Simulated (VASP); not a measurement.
VASP runs on TlBr (space group Fm-3m) share one base input (LDA (Ceperley-Alder, Perdew-Zunger), plane waves, VASP's LDA PAW potentials (set 64)) and change the settings named in each case.

### KPOINTS
```
Automatic mesh
0
Gamma
6 6 6
0 0 0
```

INCAR:
```
! general
SYSTEM =TlBr
PREC   =Accurate
ENCUT  =300
LREAL  =.False.
LASPH  =.True.

! electronic loop
EDIFF  =1E-6
NELM   =100
ALGO   =Normal
LMAXMIX=4

! smearing
ISMEAR =0
SIGMA  =0.01

! ions
ISIF   =2

! output
LWAVE  =.False.
LCHARG =.False.
```

### POSCAR
```
TlBr
1
    0.0000000000     3.3420400000     3.3420400000
    3.3420400000     0.0000000000     3.3420400000
    3.3420400000     3.3420400000     0.0000000000
Tl Br
1 1
Direct
  0.0000000000   0.0000000000   0.0000000000
  0.5000000000   0.5000000000   0.5000000000
```

POTCAR, in this order: Tl_d Br (LDA.64 set). Program: vasp_std.

```csv
change,E(σ→0) (eV/atom),pressure (GPa),gap on the mesh (eV)
base run,-3.2269,-2.51,1.93
"GGA = PS, POTCAR Tl_d Br (PBE.64 set)",-3.0123,-1.24,2.05
"GGA_COMPAT = .FALSE., LNONCOLLINEAR = .TRUE., LSORBIT = .TRUE., MAGMOM = 0.0 0.0 0.0 0.0 0.0 0.0, program vasp_ncl",-3.3397,-2.65,1.75
KPOINTS 4×4×4 Γ-centred mesh,-3.2252,-2.50,1.93
```
 Energies of different potentials or functionals have different zeros.

The structure comes from a computed database's TlBr entry (Fm-3m); how it stands against other phases isn't given here. The cell was not relaxed at this level.
